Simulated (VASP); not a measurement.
Method: revPBE GGA, VASP's PBE PAW potentials (set 64) (plane waves; VASP).

The input files of a VASP run:

**KPOINTS**
```
Automatic mesh
0
Gamma
7 7 10
0 0 0
```

INCAR:
```
ALGO=Normal
EDIFF=1E-7
EDIFFG=-0.01
ENCUT=520
GGA=RE
IBRION=2
ISIF=4
ISMEAR=1
LASPH=.TRUE.
LCHARG=.FALSE.
LMAXMIX=6
LREAL=.FALSE.
LWAVE=.FALSE.
NELM=100
NSW=30
PREC=Accurate
SIGMA=0.1
SYSTEM=IrO2
```

**POSCAR**
```
IrO2
1.0
  4.5203133264   0.0000000000   0.0000000000
  0.0000000000   4.5203133264   0.0000000000
  0.0000000000   0.0000000000   3.1657892665
Ir O
2 4
Direct
  0.0000000000   0.0000000000   0.0000000000
  0.5000000000   0.5000000000   0.5000000000
  0.3082328543   0.3082328543   0.0000000000
  0.8082328543   0.1917671457   0.5000000000
  0.1917671457   0.8082328543   0.5000000000
  0.6917671457   0.6917671457   0.0000000000
```

POTCAR, in this order: Ir O (PBE.64 set). Program: vasp_std.

Output

**OSZICAR**
```
       N       E                     dE             d eps       ncg     rms          rms(c)
DAV:   1     0.481477412059E+03    0.48148E+03   -0.21654E+04  3000   0.168E+03
DAV:   2     0.137738485636E+02   -0.46770E+03   -0.45826E+03  3071   0.479E+02
DAV:   3    -0.450441494721E+02   -0.58818E+02   -0.57366E+02  4470   0.162E+02
DAV:   4    -0.474069900883E+02   -0.23628E+01   -0.23224E+01  3629   0.316E+01
DAV:   5    -0.474908760568E+02   -0.83886E-01   -0.83690E-01  4058   0.602E+00    0.491E+01
DAV:   6    -0.404326214292E+02    0.70583E+01   -0.51491E+01  4521   0.633E+01    0.229E+01
DAV:   7    -0.397724643524E+02    0.66016E+00   -0.62974E+00  4553   0.299E+01    0.149E+01
DAV:   8    -0.396823237033E+02    0.90141E-01   -0.61478E-01  4687   0.856E+00    0.853E-01
DAV:   9    -0.396796222963E+02    0.27014E-02   -0.30781E-02  3699   0.136E+00    0.406E-01
DAV:  10    -0.396783030399E+02    0.13193E-02   -0.62259E-03  3955   0.975E-01    0.150E-01
DAV:  11    -0.396783606805E+02   -0.57641E-04   -0.14052E-03  3624   0.272E-01    0.614E-02
DAV:  12    -0.396783739007E+02   -0.13220E-04   -0.13121E-04  4614   0.142E-01    0.361E-02
DAV:  13    -0.396783782408E+02   -0.43401E-05   -0.25262E-05  3691   0.385E-02    0.398E-03
DAV:  14    -0.396783786337E+02   -0.39289E-06   -0.15721E-06  3749   0.958E-03    0.170E-03
DAV:  15    -0.396783784954E+02    0.13821E-06   -0.17034E-07  2337   0.634E-03    0.104E-03
DAV:  16    -0.396783784959E+02   -0.46748E-09   -0.50759E-08  1986   0.222E-03
   1 F= -.39678378E+02 E0= -.39678581E+02  d E =-.396784E+02
       N       E                     dE             d eps       ncg     rms          rms(c)
DAV:   1    -0.396845258292E+02   -0.61473E-02   -0.71966E-01  3004   0.662E+00    0.738E-01
DAV:   2    -0.396810955555E+02    0.34303E-02   -0.21909E-02  4039   0.136E+00    0.441E-01
DAV:   3    -0.396789557000E+02    0.21399E-02   -0.34128E-03  3985   0.485E-01    0.124E-01
DAV:   4    -0.396789228752E+02    0.32825E-04   -0.67682E-04  3761   0.201E-01    0.370E-02
DAV:   5    -0.396789214140E+02    0.14612E-05   -0.39848E-05  3848   0.607E-02    0.138E-02
DAV:   6    -0.396789220128E+02   -0.59882E-06   -0.48333E-06  4024   0.177E-02    0.467E-03
DAV:   7    -0.396789223719E+02   -0.35907E-06   -0.45381E-07  2997   0.536E-03    0.203E-03
DAV:   8    -0.396789225088E+02   -0.13688E-06   -0.10840E-07  1958   0.256E-03    0.467E-04
DAV:   9    -0.396789225211E+02   -0.12355E-07   -0.15008E-08  1674   0.103E-03
   2 F= -.39678923E+02 E0= -.39678955E+02  d E =-.544025E-03
       N       E                     dE             d eps       ncg     rms          rms(c)
DAV:   1    -0.396809726315E+02   -0.20501E-02   -0.14161E-01  3005   0.294E+00    0.327E-01
DAV:   2    -0.396803082075E+02    0.66442E-03   -0.43050E-03  4060   0.608E-01    0.195E-01
DAV:   3    -0.396798904839E+02    0.41772E-03   -0.66303E-04  3972   0.213E-01    0.555E-02
DAV:   4    -0.396798827921E+02    0.76918E-05   -0.13290E-04  3874   0.902E-02    0.171E-02
DAV:   5    -0.396798822237E+02    0.56844E-06   -0.80718E-06  3841   0.282E-02    0.653E-03
DAV:   6    -0.396798823076E+02   -0.83895E-07   -0.96924E-07  3664   0.785E-03
   3 F= -.39679882E+02 E0= -.39679990E+02  d E =-.150381E-02
       N       E                     dE             d eps       ncg     rms          rms(c)
DAV:   1    -0.396803512877E+02   -0.46906E-03   -0.15642E-01  3002   0.308E+00    0.161E-01
DAV:   2    -0.396803920067E+02   -0.40719E-04   -0.31772E-03  3971   0.509E-01    0.964E-02
DAV:   3    -0.396803257238E+02    0.66283E-04   -0.89772E-05  3947   0.729E-02    0.485E-02
DAV:   4    -0.396803125673E+02    0.13157E-04   -0.24336E-05  3954   0.386E-02    0.118E-02
DAV:   5    -0.396803127890E+02   -0.22170E-06   -0.20027E-06  3790   0.131E-02    0.329E-03
DAV:   6    -0.396803128131E+02   -0.24161E-07   -0.54483E-08  1649   0.241E-03
   4 F= -.39680313E+02 E0= -.39680420E+02  d E =-.430506E-03
```

File OUTCAR:
```
------------------------ aborting loop because EDIFF is reached ----------------------------------------
  FORCE on cell =-STRESS in cart. coord.  units (eV):
  Direction    XX          YY          ZZ          XY          YZ          ZX
  --------------------------------------------------------------------------------------
  Total        3.3303819      3.3303819      3.3379745     -0.0000000      0.0000000      0.0000000
  in kB       82.4870065     82.4870065     82.6750603     -0.0000000      0.0000000      0.0000000
  external PRESSURE =      82.5496911 kB  Pullay stress =       0.0000000 kB
  volume of cell :       64.69
      direct lattice vectors                 reciprocal lattice vectors
     4.511060438 -0.000000000  0.000000000     0.221677367 -0.000000000  0.000000000
     0.000000000  4.511060438  0.000000000     0.000000000  0.221677367  0.000000000
     0.000000000  0.000000000  3.178789641     0.000000000  0.000000000  0.314585145
  FREE ENERGIE OF THE ION-ELECTRON SYSTEM (eV)
  ---------------------------------------------------
  free  energy   TOTEN  =       -39.6803128131 eV

  energy  without entropy=      -39.6806344549  energy(sigma->0) =      -39.68042003

 reached required accuracy - stopping structural energy minimisation
```
(Selected blocks of OUTCAR.)

### CONTCAR
```
IrO2
   1.00000000000000
     4.5110604380257815   -0.0000000000000000    0.0000000000000000
     0.0000000000000000    4.5110604380257815    0.0000000000000000
     0.0000000000000000    0.0000000000000000    3.1787896406001974
  Ir              O
     2     4
Direct
     1.0000000000000000    0.0000000000000000    1.0000000000000000
     0.5000000000000000    0.5000000000000000    0.5000000000000000
     0.3084829527874247    0.3084829527874247    0.0000000000000000
     0.8084829527874248    0.1915170472125753    0.5000000000000000
     0.1915170472125753    0.8084829527874248    0.5000000000000000
     0.6915170472125752    0.6915170472125752    1.0000000000000000
```

The compound is IrO2 in the rutile structure. This cell is one point of a volume scan, at 0.97 of the reference volume. Symmetry was kept, so distortions that lower it aren't found.
